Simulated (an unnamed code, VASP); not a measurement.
# Cross-check of SnSe2 between VASP and the unnamed code, part 2 of 2

Aim: how closely do two programs agree when they are given the same cell, functional and k mesh? The cell is generated by rule, not measured, and may not be a known phase. The cell is taken from a series of runs on this material, whose earlier steps may have relaxed, scaled, displaced or heated it; both programs get it as it stands.

VASP 6.6.1 and the unnamed code.

So far. Step 2 (unnamed code: single point, r2SCAN, pair 1): The run ends at a pressure of -0.01 GPa, with forces up to 0.047 eV/Å. Step 3 (VASP: single point, r2SCAN, pair 1): The run ends at a pressure of 0.00 GPa, with forces up to 0.047 eV/Å.

### 5. VASP: single point, r2SCAN, pair 2

Level of this step: r2SCAN; plane waves and PAW (Sn_d, Se); invented cell (VASP).

A single point takes one fixed geometry, so differences don't come from the geometry; what else differs is listed under the comparison.

The input, INCAR:

```
SYSTEM = SnSe2
PREC = Accurate
ENCUT = 550
EDIFF = 1E-06
NELM = 120
ISMEAR = 1
SIGMA = 0.2
LREAL = .FALSE.
ALGO = Normal
METAGGA = R2SCAN
LASPH = .TRUE.
NBANDS = 32
LORBIT = 11
LWAVE = .FALSE.
LCHARG = .FALSE.
ISIF = 2
GGA_COMPAT = .FALSE.
LMIXTAU = .TRUE.
KPAR = 2
```

The input, POSCAR:

```
SnSe2
1.0
    6.4844249796      0.0000000000      0.0000000000
    0.0000000000      6.4844249796      0.0000000000
    0.0000000000      0.0000000000      3.9702852424
Sn Se
2 4
Direct
    0.0034566563      0.9965433437      0.0000000000
    0.5072184323      0.4927815677      0.5000000000
    0.2982292896      0.3156768020      0.0000000000
    0.6843231980      0.7017707104      0.0000000000
    0.8076533518      0.1923466482      0.5000000000
    0.1937472602      0.8062527398      0.5000000000
```

The input, KPOINTS:

```
Automatic mesh
0
Gamma
6 6 12
0 0 0
```

Potentials, in the order of the species: Sn_d and Se (PBE family, release 64).

The run is started by

```bash
$ mpirun -np 2 vasp_std
```

Numbers of over 12 decimals in the logs are rounded to 6 here.

The log of the run:

```text
[banner, memory and clock lines left out]
running    2 mpi-ranks, on    1 nodes
[...]
[... a notice as in an earlier step ...]

 LDA part: xc-table for (None), standard interpolation
 POSCAR, INCAR and KPOINTS ok, starting setup
[...]
entering main loop
       N       E                     dE             d eps       ncg     rms          rms(c)
DAV:   1     0.432615812624E+03    0.43262E+03   -0.24840E+04  5984   0.194E+03
DAV:   2    -0.380857960530E+02   -0.47070E+03   -0.45867E+03  6024   0.515E+02
DAV:   3    -0.113404797821E+03   -0.75319E+02   -0.73628E+02  7032   0.177E+02
DAV:   4    -0.117277430523E+03   -0.38726E+01   -0.38490E+01  6896   0.435E+01
[...]
DAV:  19    -0.108029830293E+03   -0.11192E-04   -0.23921E-05  6744   0.391E-02    0.257E-02
DAV:  20    -0.108029831291E+03   -0.99789E-06   -0.11413E-05  6232   0.286E-02    0.513E-03
DAV:  21    -0.108029831589E+03   -0.29823E-06   -0.28008E-06  5568   0.125E-02
   1 F= -.10802983E+03 E0= -.10803075E+03  d E =0.276922E-02
```

From OUTCAR (step 5):

```text
  Total       -0.0101370     -0.0101370     -0.0189858     -0.1867767      0.0000000      0.0000000
  in kB       -0.0972869     -0.0972869     -0.1822112     -1.7925395      0.0000000      0.0000000
  external PRESSURE =      -0.1255950 kB  Pullay stress =       0.0000000 kB

 POSITION                                       TOTAL-FORCE (eV/Angst)
 -----------------------------------------------------------------------------------
      0.02241      6.46201      0.00000         0.031461     -0.031461      0.000000
      3.28902      3.19541      1.98514         0.057167     -0.057167      0.000000
      1.93385      2.04698      0.00000        -0.043997      0.056868      0.000000
      4.43744      4.55058      0.00000        -0.056868      0.043997      0.000000
      5.23717      1.24726      1.98514         0.012455     -0.012455      0.000000
      1.25634      5.22809      1.98514        -0.000218      0.000218      0.000000
 -----------------------------------------------------------------------------------
    total drift:                               -0.000446      0.000446     -0.000000

  FREE ENERGIE OF THE ION-ELECTRON SYSTEM (eV)
  ---------------------------------------------------
  free  energy   TOTEN  =      -108.0298315888 eV

  energy  without entropy=     -108.0326008097  energy(sigma->0) =     -108.03075466

[... 2 parts as in an earlier step ...]

[... 1 further part left out ...]
[key lines of the parts left out:]
E-fermi :   3.5506
```

The run ends at a pressure of -0.01 GPa, with forces up to 0.081 eV/Å.

### 6. The unnamed code: single point, r2SCAN, pair 2

The same cell, functional, mesh and smearing now go to the unnamed code, which takes its cutoff from its data sets.

The cell is taken from a series of runs on this material, whose earlier steps may have relaxed, scaled, displaced or heated it; both programs get it as it stands.

The input, input.yaml:

```yaml
crystal:
  lattice:
    - [6.4844249796, 0.0, 0.0]
    - [0.0, 6.4844249796, 0.0]
    - [0.0, 0.0, 3.9702852424]
  atoms:
    - { symbol: Sn, position: [0.0034566563, -0.0034566563, 0.0] }
    - { symbol: Sn, position: [0.5072184323, 0.4927815677, 0.5] }
    - { symbol: Se, position: [0.2982292896, 0.315676802, 0.0] }
    - { symbol: Se, position: [0.684323198, 0.7017707104, 0.0] }
    - { symbol: Se, position: [0.8076533518, 0.1923466482, 0.5] }
    - { symbol: Se, position: [0.1937472602, 0.8062527398, 0.5] }
kpoints:
  mp_grid: { grid: [6, 6, 12] }
hamiltonian:
  xc: r2scan
scf:
  occupations: { method: methfessel_paxton, width: 0.2 }
output:
  forces: true
  stress: true
  eigenvalues: true
```

The run is started by

```bash
$ dft run input.yaml --threads 8 --pin off --max-ram 14336MiB --backend cpu --events-out ev --progress --plain --runs-dir out
```

The log of the run:

```text
[...]
Crystal: 6 atoms, lattice volume = 166.942 Å³
Basis set: ecut = 500 eV, 4235 PW (Γ), exchange–correlation on 192×192×120 points (64 copies of the dense FFT grid, shifted against one another)
Bands: 56, of which v1, the nominal top of the filled ones, is band 46 counted from 1 (45 counted from 0)
Symmetry: 4 space group operations
[...]
k-point 0: bands = [... 42 lower, 6.0939, 6.1063, 6.7410, 6.7465, 7.4640, 8.7817, 10.0670, 10.0692, ... 6 higher]
  k-point 1: bands = [... 42 lower, 5.7033, 6.6934, 6.7963, 6.7964, 7.4112, 9.0781, 10.4290, 10.4354, ... 6 higher]
  k-point 2: bands = [... 42 lower, 4.9494, 6.7466, 6.7499, 7.2490, 7.4060, 9.6651, 10.9690, 11.1720, ... 6 higher]
  k-point 90: bands = [... 42 lower, 6.1296, 6.1403, 6.4182, 6.4183, 7.6783, 7.6855, 11.9018, 11.9484, ... 6 higher]
[key lines of the parts left out:]
SCF converged after 10 iterations
Free energy (F): -33991.095103 eV
Fermi energy:    7.200631 eV
P = ⅓ Tr σ = -0.0281 GPa (-0.281 kbar)
```

Run time: 20 s. Hardware: 8 threads of Arm Neoverse V2, shared host; peak memory 1.4 GiB.

The run ends at a pressure of -0.03 GPa, with forces up to 0.084 eV/Å.

### 7. Differences

What differs besides the data sets and the points named for the pairs above, as far as they apply: the data sets hold 92 valence electrons in the unnamed code (on its default PAW (the set named soft_2) files) and 52 in VASP. Total energies have different zeros and are not compared.

Both answers:

```csv
quantity,unnamed code,VASP,difference
pressure (GPa),-0.03,-0.01,-0.02
```

Forces (eV/Å; atoms numbered as in POSCAR):

```csv
atom,"unnamed code x, y, z","VASP x, y, z"
Sn1,"0.031, -0.031, 0.000","0.031, -0.031, 0.000"
Sn2,"0.060, -0.060, 0.000","0.057, -0.057, 0.000"
Se3,"-0.041, 0.060, 0.000","-0.044, 0.057, 0.000"
Se4,"-0.060, 0.041, 0.000","-0.057, 0.044, 0.000"
Se5,"0.015, -0.015, 0.000","0.012, -0.012, 0.000"
Se6,"-0.004, 0.004, 0.000","0.000, 0.000, 0.000"
```

The forces differ by 2.2 meV/Å r.m.s., which is 6.9 % of the r.m.s. force of 0.033 eV/Å (both taken over all components).

### 8. Summary of results

| Item | Value |
| --- | --- |
| difference in pressure (single point, r2SCAN, pair 1) | -0.012 GPa |
| r.m.s. force difference (single point, r2SCAN, pair 2) | 2.2 meV/Å |

The r.m.s. force difference is 2.2 meV/Å (single point, r2SCAN, pair 2), within the 12 meV/Å picked in this series as the mark of a large difference. The data sets hold unlike numbers of valence electrons (92 in the unnamed code and 52 in VASP), so part of the differences may come from the potentials. Such differences can come from data sets, numerical settings and the points named under the comparisons, not from the functional's error against experiment.

[Lines on the potential files, build, host, timing and source positions are cut from VASP's logs without a mark.]

[Logs are printed without paths, hosts, clocks, repeated set-up lines and the standing remarks that a program may print on its own settings, such as how far it seeks lower states.]

[Hosts, paths, dates, database ids (printed as entryN), source tags and the programs' standing remarks are cut or masked in the printed files.]

[VASP runs that did not converge can be left out without a line of their own.]
